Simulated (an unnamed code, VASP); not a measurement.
**SnO in two plane-wave programs**

One calculation is typed for both programs; each brings its own data sets. How far apart do they land? The cell is generated by rule, not measured, and may not be a known phase. The cell is taken from a series of runs on this material, whose earlier steps may have relaxed, scaled, displaced or heated it; both programs get it as it stands.

Program: the unnamed code. Level of theory: plane waves, with VASP 6.6.1 beside it; PBEsol. Results are calculated unless marked as measured.

### 1. The structure

The structure is tetragonal, space group P4/mmm (No. 123). The conventional cell has a = 3.232 Å, b = 3.232 Å, c = 2.981 Å, α = 90.00°, β = 90.00°, γ = 90.00°. Sn has 4 O at 2.29 Å nearest. O has 4 Sn at 2.29 Å nearest. Farther neighbours and most contacts between anions are not listed.

### 2. The unnamed code: relaxation of cell and atoms, PBEsol, pair 1

The unnamed code runs on its default PAW (the set named soft_2) files.

The relaxed volume is the usual yardstick between codes: in a stiff, nearly cubic crystal its relative difference is about their pressure difference at one cell divided by the bulk modulus.

input.yaml

```yaml
crystal:
  lattice:
    - [3.2320690104, 0.0, 0.0]
    - [0.0, 3.2320690104, 0.0]
    - [0.0, 0.0, 2.9814501676]
  atoms:
    - { symbol: Sn, position: [0.0, 0.0, 0.5] }
    - { symbol: O, position: [0.5, 0.5, 0.5] }
kpoints:
  mp_grid: { grid: [12, 12, 12] }
hamiltonian:
  xc: pbesol
scf:
  occupations: { method: methfessel_paxton, width: 0.15 }
output:
  forces: true
  stress: true
  eigenvalues: true
relax:
  adjacent_minimum: "off"
  f_tol: 0.001
  max_steps: 60
  cell: { stress_tol: 0.01 }
```

Started as:

```
$ dft run input.yaml --threads 4 --pin off --max-ram 7168MiB --backend cpu --events-out ev --progress --plain --runs-dir out
```

Numbers of over 12 decimals in the logs are rounded to 6 here.

What it wrote:

```text
Engine: dft, aarch64-unknown-linux-gnu
Pseudopotentials: kind: paw
Pseudopotential: Sn, paw, valence charge 14, recommended cutoff 420 eV (normal), Sn.paw
Pseudopotential: O, paw, valence charge 6, recommended cutoff 420 eV (normal), O.paw
Functional definition: PBEsol
  exchange = pbesol_x
  correlation = pbesol_c
Crystal: 2 atoms, lattice volume = 31.145 Å³
Basis set: ecut = 420 eV, 609 PW (Γ), exchange–correlation on 48×48×40 points (8 copies of the dense FFT grid, shifted against one another)
Bands: 14, of which v1, the nominal top of the filled ones, is band 10 counted from 1 (9 counted from 0)
Symmetry: 16 space group operations
Space group: P4/mmm (ITA 123), of the structure as read, at distance tolerance 3.1e-5 Å
k-points: 196 of 1728
Non-local potential: Sn, projectors of the file, l = 0: 2, l = 1: 2, l = 2: 2, l = 3: 2
Non-local potential: O, projectors of the file, l = 0: 2, l = 1: 2, l = 2: 1
PAW form: soft (Blöchl's): semilocal exchange-correlation on the pseudo side does not see the compensation charge
PAW frozen core: Sn, regenerated for the run's functional, and the local potential with it (the file was generated under x = pbe(κ = 0.804, μ = 0.219515), c = pbe(β = 0.066725))
PAW frozen core: O, regenerated for the run's functional, and the local potential with it (the file was generated under x = pbe(κ = 0.804, μ = 0.219515), c = pbe(β = 0.066725))
PAW one-centre angular grid: Sn, 590 points (default); XC on 64 Gauss nodes
PAW one-centre angular grid: O, 110 points (default); XC on 64 Gauss nodes
Initial density: superposition of atomic densities (neutral atoms: chi_scale 0, normalization atom), corrected by the library's trained network
Initial wavefunctions: pseudopotential atomic-orbital guess
Functional: x = pbesol(κ = 0.804, μ = 0.123457), c = pbesol(β = 0.046)
SCF iter   1: F=—  HF=-6509.900616 eV  |F-HF|=—  |Δ(HF+E_count)|=         —  Δρ=2.22e-2  dr2=1.53e-1  ethr=1.77e-3  ⟨swp⟩=5.0  Hψ=14548  notcnv=0
preconditioner: auto → none  [insulator: Δε(μ)=0.131 eV  Ē_g=20.435 eV  σ=0.150 eV  W_gap=0.59  n_scr=6 (ndim 8)  ℏωp=29.8 eV  f_vac=0.000  D(μ)=0.11/eV (n_scr^D=0)  ε∞_Penn≈3.1]
SCF iter   2: F=—  HF=-6509.868265 eV  |F-HF|=—  |Δ(HF+E_count)|=   3.24e-2  S|Δr|=    0.00e0  Δρ=6.98e-3  dr2=1.72e-2  ethr=7.67e-4  ⟨swp⟩=1.9  Hψ=4652  notcnv=0
SCF iter   3: F=—  HF=-6509.864549 eV  |F-HF|=—  |Δ(HF+E_count)|=   3.72e-3  S|Δr|=    0.00e0  Δρ=8.73e-4  dr2=1.03e-4  ethr=8.60e-5  ⟨swp⟩=2.1  Hψ=3202  notcnv=0
SCF iter   4: F=—  HF=-6509.864578 eV  |F-HF|=—  |Δ(HF+E_count)|=   2.89e-5  S|Δr|=    0.00e0  Δρ=1.63e-4  dr2=6.13e-6  ethr=5.17e-7  ⟨swp⟩=2.7  Hψ=4617  notcnv=0
SCF iter   5: F=—  HF=-6509.864547 eV  |F-HF|=—  |Δ(HF+E_count)|=   3.13e-5  S|Δr|=    0.00e0  Δρ=2.27e-5  dr2=1.24e-7  ethr=3.07e-8  ⟨swp⟩=2.0  Hψ=4556  notcnv=0
SCF iter   6: F=-6509.864547 eV  HF=-6509.864547 eV  |F-HF|=3.33e-9  |Δ(HF+E_count)|=   1.88e-8  S|Δr|=    0.00e0  Δρ=5.25e-6  dr2=5.26e-9  ethr=5.00e-10  ⟨swp⟩=5.5  Hψ=11906  notcnv=0
SCF 1 converged in 6 iterations: F = -6509.864547 eV  dr2 = 5.26e-9
  greatest PAW one-centre occupation: 0.994 electrons in one spin orbital (limit 2), on the Sn atom at site 0 (counted from 0), in its partial waves of l = 2
relax step   1: F+E_penalty+E_count = -6509.86454683 eV  Δ(F+E_penalty+E_count) = +0.000e0 eV  max|allowed force component| = 3.944e-30 eV/Å  Δτ_max = 0.0000 Å  P = +0.002 GPa  Ω = 31.145 Å³  (6 SCF iters, dr2 threshold 1.00e-7 eV, accepted)
Initial density: handed on by an earlier stage of this run
Initial wavefunctions: pseudopotential atomic-orbital guess (no wavefunctions were taken with the density)
iter 1 solved again at ethr=8.31e-8 eV; its pass at ethr=3.10e-3 eV (dr2=1.66e-5 eV) is discarded
SCF iter   1: F=—  HF=-6509.864574 eV  |F-HF|=—  |Δ(HF+E_count)|=         —  Δρ=5.14e-6  dr2=4.72e-9  ethr=8.31e-8  ⟨swp⟩=2.8  Hψ=20816  notcnv=0
eigensolver tolerance schedule: the retry pair's looser diagonalisation over-reported the residual by 3516.86 of it (diagonalisation noise at 0.10 of the residual, at the tolerance the schedule requests for it); recorded, not acted on — ethr = c·dr2/N_el stays at c = 1.0e-1
preconditioner: auto → none  [insulator: Δε(μ)=0.111 eV  Ē_g=20.499 eV  σ=0.150 eV  W_gap=0.56  n_scr=6 (ndim 8)  ℏωp=29.8 eV  f_vac=0.000  D(μ)=0.14/eV (n_scr^D=0)  ε∞_Penn≈3.1]
SCF iter   2: F=—  HF=-6509.864547 eV  |F-HF|=—  |Δ(HF+E_count)|=   2.67e-5  S|Δr|=    0.00e0  Δρ=1.93e-6  dr2=6.01e-10  ethr=2.36e-11  ⟨swp⟩=2.8  Hψ=5051  notcnv=0
SCF iter   3: F=—  HF=-6509.864547 eV  |F-HF|=—  |Δ(HF+E_count)|=  2.32e-10  S|Δr|=    0.00e0  Δρ=3.94e-7  dr2=4.09e-11  ethr=3.01e-12  ⟨swp⟩=2.0  Hψ=4532  notcnv=0
SCF iter   4: F=—  HF=-6509.864547 eV  |F-HF|=—  |Δ(HF+E_count)|=  2.36e-11  S|Δr|=    0.00e0  Δρ=1.36e-7  dr2=3.61e-12  ethr=2.05e-13 (applied; sched 1.00e-12)  ⟨swp⟩=2.2  Hψ=4344  notcnv=0
SCF iter   5: F=-6509.864547 eV  HF=-6509.864547 eV  |F-HF|=1.82e-12  |Δ(HF+E_count)|=  6.37e-12  S|Δr|=    0.00e0  Δρ=8.40e-9  dr2=1.25e-14  ethr=1.00e-12  ⟨swp⟩=5.2  Hψ=10455  notcnv=0
SCF 2 converged in 5 iterations: F = -6509.864547 eV  dr2 = 1.25e-14
relax step   2: F+E_penalty+E_count = -6509.86454683 eV  Δ(F+E_penalty+E_count) = -1.876e-9 eV  max|allowed force component| = 5.719e-30 eV/Å  Δτ_max = 0.0000 Å  P = +0.002 GPa  Ω = 31.145 Å³  stress off target by 3.24e-3 GPa  SCF on the basis re-selected at this cell (its energy is not comparable with the rows above)  (5 SCF iters)
basis re-selected at this cell: Δ(F+E_penalty+E_count) = -1.876e-9 eV, ΔP = +0.000 GPa vs the last step (what re-selecting the basis moved, of the pressure what is left beyond the Pulay correction that the steps carried, after the strain that the cell walked since its last selection, with what the two solves' SCF thresholds leave and, on support functions, any second-order correction that the steps lacked; it is no m [...]
SCF converged after 5 iterations
Stability not checked: this state was not tested for a lower state beside it, because cold or Methfessel-Paxton smearing, or corrected tetrahedra, fill the levels in a way that the test cannot read (fill_not_monotonic; see scf.lower_state_search)
Free energy (F): -6509.864547 eV
Harris-Foulkes:  -6509.864547 eV  (|F-HF|=1.82e-12)
Internal energy: -6509.864694 eV  (E = F + TS)
E sigma→0 (E₀):  -6509.864584 eV
Entropy (-TS):   0.000147 eV (0.074 meV/atom)
Fermi energy:    10.764728 eV
--- Per-component energies (eV) ---
  E_band       = -64.933177
  E_kinetic    = 361.126054
  E_local      = -1067.257537  (includes V_loc(G=0)·N_el)
  E_nonlocal   = 18.408176
  E_hartree    = 602.540543
  E_xc         = -451.809926
  E_vxc        = -190.152863  (∫ρ·V_xc dr)
  E_paw        = -4218.557421  (= ΣΔE_a)
  E_vpaw       = -392.140445  (= ΣTr[D̂ρ^β])
  E_aug_tail   = 0.002349  (compensation charges beyond the density's cutoff)
  E_ewald      = -1754.637059
  E_core_change = 0.320128  (= ΣΔE_core)
  E_smearing   = 0.000147  (= −TS)
  E_closure    = 0.000000  (closes the sum)
  Σ components = -6509.864547   (vs F -6509.864547, Δ=0.00e0)
--- Forces (eV/Å), atoms counted from 1 ---
  atom   1  Sn    -0.00000000     0.00000000     0.00000000
  atom   2  O      0.00000000    -0.00000000     0.00000000
  max |Σ_I F_I| component: 1.06e-29 eV/Å
--- Stress (GPa, compression-positive) ---
        0.003242       0.000000       0.000000
        0.000000       0.003242       0.000000
        0.000000       0.000000      -0.000369
  P = ⅓ Tr σ = 0.0020 GPa (0.020 kbar)
--- Band table (eV; the first three rows and the last of 196) ---
  k-point 0: bands = [... 6 lower, 4.1914, 6.5659, 6.5659, 8.7359, 18.0083, 18.9160, 18.9160, 19.8700]
  k-point 1: bands = [... 6 lower, 4.2383, 6.5928, 6.5928, 8.5989, 18.0999, 18.2378, 19.0245, 19.0245]
  k-point 2: bands = [... 6 lower, 4.3666, 6.6653, 6.6653, 8.2549, 16.3073, 18.3744, 19.3429, 19.3429]
  k-point 195: bands = [... 6 lower, 4.8795, 4.8795, 7.5241, 9.1414, 10.4544, 16.3592, 16.3592, 18.7140]
--- Relaxed structure (1 steps of the walk, 1 accepted, 1 SCFs on fresh bases) ---
  F+E_penalty+E_count = -6509.86454683 eV   max|allowed force component| = 5.719e-30 eV/Å   (the final SCF, on the basis selected at the relaxed cell)
  cell:  # Å, volume = 31.1450 Å³
    - [3.2320690104, 0.0, 0.0]
    - [0.0, 3.2320690104, 0.0]
    - [0.0, 0.0, 2.9814501676]
  atoms:
    - { symbol: Sn, position: [0.0, 0.0, 0.5] }
    - { symbol: O, position: [0.5, 0.5, 0.5] }
```

Run time: 2.4 s. Hardware: 4 threads of Arm Neoverse V2, shared host.

In the SCF lines HF is the Harris–Foulkes energy and dr2 the Hartree energy of the density residual, in eV; the loop may stop once dr2 is under the threshold and the program's other checks hold. Hψ counts applications of the Hamiltonian.

### 3. VASP: relaxation of cell and atoms, PBEsol, pair 1

The same cell, functional, mesh and smearing now go to VASP, with its own data sets.

Lines of VASP's logs that name or quote its potential files are left out.

INCAR

```
SYSTEM = SnO
PREC = Accurate
ENCUT = 600
EDIFF = 1E-07
NELM = 120
ISMEAR = 1
SIGMA = 0.15
LREAL = .FALSE.
ALGO = Normal
GGA = PS
NBANDS = 16
LORBIT = 11
LWAVE = .FALSE.
LCHARG = .FALSE.
ISIF = 3
IBRION = 2
NSW = 80
EDIFFG = -0.005
LASPH = .TRUE.
GGA_COMPAT = .FALSE.
NELMIN = 4
KPAR = 2
```

POSCAR

```
SnO
1.0
    3.2320690000      0.0000000000      0.0000000000
    0.0000000000      3.2320690000      0.0000000000
    0.0000000000      0.0000000000      2.9814500000
Sn O
1 1
Direct
    0.0000000000      0.0000000000      0.5000000000
    0.5000001547      0.5000001547      0.5000000000
```

KPOINTS

```
Automatic mesh
0
Gamma
12 12 12
0 0 0
```

PAW data sets: Sn_d and O (PBE family, release 64).

Started as:

```
$ mpirun -np 2 vasp_std
```

What it wrote:

```text
[banner, memory and clock lines left out]
running    2 mpi-ranks, on    1 nodes
 distrk:  each k-point on    1 cores,    2 groups
 distr:  one band on    1 cores,    1 groups

 POSCAR found type information on POSCAR SnO
 POSCAR found :  2 types and       2 ions
|                                                                             |
|               ----> ADVICE to this user running VASP <----                  |
|                                                                             |
|     You enforced a specific xc type in the INCAR file but a different       |
|     [... a line on the potential file left out ...]
|     I HOPE YOU KNOW WHAT YOU ARE DOING!                                     |
|                                                                             |

 LDA part: xc-table for (Slater+PW92), standard interpolation
 POSCAR, INCAR and KPOINTS ok, starting setup
 FFT: planning ... GRIDC
 FFT: planning ... GRID_SOFT
 FFT: planning ... GRID
 WAVECAR not read
 entering main loop
       N       E                     dE             d eps       ncg     rms          rms(c)
DAV:   1     0.151930040661E+03    0.15193E+03   -0.11804E+04  6400   0.212E+03
DAV:   2    -0.384093728193E+00   -0.15231E+03   -0.14626E+03  7224   0.439E+02
DAV:   3    -0.126051539357E+02   -0.12221E+02   -0.12167E+02  7224   0.106E+02
DAV:   4    -0.128332817311E+02   -0.22813E+00   -0.22809E+00  7624   0.157E+01
DAV:   5    -0.128387096913E+02   -0.54280E-02   -0.54279E-02  7744   0.238E+00    0.749E+00
DAV:   6    -0.114157085569E+02    0.14230E+01   -0.85909E+00  8056   0.412E+01    0.401E+00
DAV:   7    -0.112942289114E+02    0.12148E+00   -0.86470E-01  7280   0.685E+00    0.155E+00
DAV:   8    -0.112746866105E+02    0.19542E-01   -0.12249E-01  7024   0.296E+00    0.362E-01
DAV:   9    -0.112723698051E+02    0.23168E-02   -0.11301E-02  9504   0.916E-01    0.917E-02
DAV:  10    -0.112724651508E+02   -0.95346E-04   -0.12724E-03  7816   0.473E-01    0.224E-02
DAV:  11    -0.112724594733E+02    0.56775E-05   -0.13083E-04  9200   0.180E-01    0.178E-02
DAV:  12    -0.112724556335E+02    0.38398E-05   -0.25265E-05  8672   0.486E-02    0.610E-03
DAV:  13    -0.112724555622E+02    0.71375E-07   -0.18105E-06  7304   0.113E-02    0.160E-03
DAV:  14    -0.112724554723E+02    0.89878E-07   -0.10271E-07  4304   0.312E-03
   1 F= -.11272455E+02 E0= -.11272508E+02  d E =-.112725E+02
[...]
2 F= -.11272462E+02 E0= -.11272514E+02  d E =-.678137E-05
[...]
3 F= -.11272489E+02 E0= -.11272541E+02  d E =-.333848E-04
[...]
4 F= -.11272489E+02 E0= -.11272541E+02  d E =-.333936E-04
 curvature:  -0.26 expect dE=-0.147E-05 dE for cont linesearch -0.782E-08
 ZBRENT: accuracy reached
 trial: gam= 0.02957 g(F)=  0.000E+00 g(S)=  0.561E-05 ort = 0.193E-05 (trialstep = 0.904E+00)
 search vector abs. value=  0.583E-05
 bond charge predicted
       N       E                     dE             d eps       ncg     rms          rms(c)
DAV:   1    -0.112725470131E+02   -0.58158E-04   -0.10835E-03  7240   0.504E-01    0.454E-02
DAV:   2    -0.112725018986E+02    0.45114E-04   -0.16598E-04  7480   0.136E-01    0.165E-02
DAV:   3    -0.112724939156E+02    0.79830E-05   -0.16783E-05  8200   0.783E-02    0.830E-03
DAV:   4    -0.112724918567E+02    0.20589E-05   -0.57603E-06  9152   0.410E-02    0.171E-03
DAV:   5    -0.112724920179E+02   -0.16127E-06   -0.60664E-07  7424   0.104E-02    0.605E-04
DAV:   6    -0.112724920720E+02   -0.54094E-07   -0.35757E-08  3296   0.229E-03
   5 F= -.11272492E+02 E0= -.11272541E+02  d E =-.320615E-05
 trial-energy change:   -0.000003  1 .order   -0.000003   -0.000005   -0.000001
 step:   1.2377(harm=  1.2377)  dis= 0.00000  next Energy=   -11.272492 (dE=-0.351E-05)
 reached required accuracy - stopping structural energy minimisation
```

From OUTCAR (step 3):

```text
ion  position               nearest neighbor table
   1  0.000  0.000  0.500-   2 2.29   2 2.29   2 2.29   2 2.29
   2  0.500  0.500  0.500-   1 2.29   1 2.29   1 2.29   1 2.29

  LATTYP: Found a simple tetragonal cell.
 ALAT       =     3.2320690000
 C/A-ratio  =     0.9224586480

 Subroutine GETGRP returns: Found 16 space group operations
 (whereof 16 operations were pure point group operations)

The static configuration has the point symmetry D_4h.

 Found    196 irreducible k-points:

   k-points           NKPTS =    196   k-points in BZ     NKDIM =    196   number of bands    NBANDS=     16

   dimension x,y,z NGX =    28 NGY =   28 NGZ =   24
   dimension x,y,z NGXF=    56 NGYF=   56 NGZF=   48

   ENCUT  =  600.0 eV  44.10 Ry    6.64 a.u.   6.46  6.46  5.95*2*pi/ulx,y,z

   NELECT =      20.0000    total number of electrons

 k-points in reciprocal lattice and weights: Automatic mesh
   0.00000000  0.00000000  0.00000000       0.001
   0.08333333  0.00000000  0.00000000       0.002
   0.16666667  0.00000000  0.00000000       0.002
   0.25000000  0.00000000  0.00000000       0.002
   0.33333333  0.00000000  0.00000000       0.002
   0.41666667  0.00000000  0.00000000       0.002
   0.50000000  0.00000000  0.00000000       0.001
   0.08333333  0.08333333  0.00000000       0.002
   0.16666667  0.08333333  0.00000000       0.005
[...]
0.50000000  0.41666667  0.50000000       0.002
   0.50000000  0.50000000  0.50000000       0.001

 average (electrostatic) potential at core
       1 -98.9169       2 -67.5150

 E-fermi :   7.5928

 k-point     1 :       0.0000    0.0000    0.0000
  band No.  band energies     occupation
    ...
      6     -10.9634      2.00000
      7       1.0153      2.00000
      8       3.4037      2.00000
      9       3.4037      2.00000
     10       5.5862      2.00000
     11      14.8340      0.00000
     12      15.7278      0.00000
     13      15.7278      0.00000
     14      16.7184      0.00000
     15      17.5374      0.00000
    ...

 k-point     2 :       0.0833    0.0000    0.0000
  band No.  band energies     occupation
    ...
      6     -10.9407      2.00000
      7       0.6571      2.00000
      8       3.4779      2.00000
      9       3.7510      2.00000
     10       5.6186      2.00000
     11      14.0089      0.00000
     12      15.5815      0.00000
     13      16.3167      0.00000
     14      16.6913      0.00000
     15      17.7194      0.00000
    ...

 k-point     3 :       0.1667    0.0000    0.0000
  band No.  band energies     occupation
    ...
      6     -10.8755      2.00000
      7      -0.0723      2.00000
      8       3.6877      2.00000
      9       4.4686      2.00000
     10       5.7085      2.00000
     11      12.7382      0.00000
     12      15.1751      0.00000
     13      16.6093      0.00000
     14      16.9713      0.00000
     15      18.2820      0.00000
    ...

  Total        0.0007759      0.0007759     -0.0044740      0.0000000      0.0000000      0.0000000
  in kB        0.0399008      0.0399008     -0.2300854      0.0000000      0.0000000      0.0000000
  external PRESSURE =      -0.0500946 kB  Pullay stress =       0.0000000 kB

  energy-cutoff  :      600.00
  volume of cell :       31.15
      direct lattice vectors                 reciprocal lattice vectors
     3.233730266  0.000000000 -0.000000000     0.309240387  0.000000000  0.000000000
     0.000000000  3.233730266  0.000000000     0.000000000  0.309240387  0.000000000
     0.000000000  0.000000000  2.979287355     0.000000000  0.000000000  0.335650738

 POSITION                                       TOTAL-FORCE (eV/Angst)
 -----------------------------------------------------------------------------------
      0.00000      0.00000      1.48964         0.000000      0.000000      0.000000
      1.61687      1.61687      1.48964         0.000000      0.000000      0.000000
 -----------------------------------------------------------------------------------
    total drift:                               -0.000528     -0.000528     -0.000000

  FREE ENERGIE OF THE ION-ELECTRON SYSTEM (eV)
  ---------------------------------------------------
  free  energy   TOTEN  =       -11.2724920720 eV

  energy  without entropy=      -11.2726390917  energy(sigma->0) =      -11.27254108

 reached required accuracy - stopping structural energy minimisation

 total charge
# of ion       s       p       d       tot
------------------------------------------
    1        1.189   0.872  10.099  12.160
    2        1.579   3.347   0.000   4.926
--------------------------------------------------
tot          2.768   4.219  10.099  17.086

[... 3 further parts left out ...]
```

CONTCAR:

```
SnO
   1.00000000000000
     3.2337302664219796    0.0000000000000000   -0.0000000000000000
     0.0000000000000000    3.2337302664219796    0.0000000000000000
     0.0000000000000000    0.0000000000000000    2.9792873548984327
  Sn              O
     1     1
Direct
     0.0000000000000000    0.0000000000000000    0.5000000000000000
     0.5000001546999968    0.5000001546999968    0.5000000000000000
```

The run keeps the 16 symmetry operations of its start, so it cannot find a distortion of lower symmetry.

### 4. Differences

Known differences besides the potentials themselves: the cutoff is 420 eV in the unnamed code and 600 eV in VASP; the unnamed code makes its cores anew for this functional, VASP keeps those of its PBE data sets; the unnamed code adds a Pulay correction to the stress that steers its cell, VASP none. Total energies have different zeros and are not compared.

The two programs side by side:

```tsv
quantity	unnamed code	VASP	difference
volume (Å³)	31.15	31.15	-0.03 %
edge a after relaxation, in the typed setting (Å)	3.232	3.234	-0.05 %
edge c after relaxation, in the typed setting (Å)	2.982	2.979	+0.07 %
```

(Continued in part 2 of 2.)

[Lines on the potential files, build, host, timing and source positions are cut from VASP's logs without a mark.]

[Logs are printed without paths, hosts, clocks, repeated set-up lines and the standing remarks that a program may print on its own settings, such as how far it seeks lower states.]

[Hosts, paths, dates, database ids (printed as entryN), source tags and the programs' standing remarks are cut or masked in the printed files.]

[VASP runs that did not converge can be left out without a line of their own.]
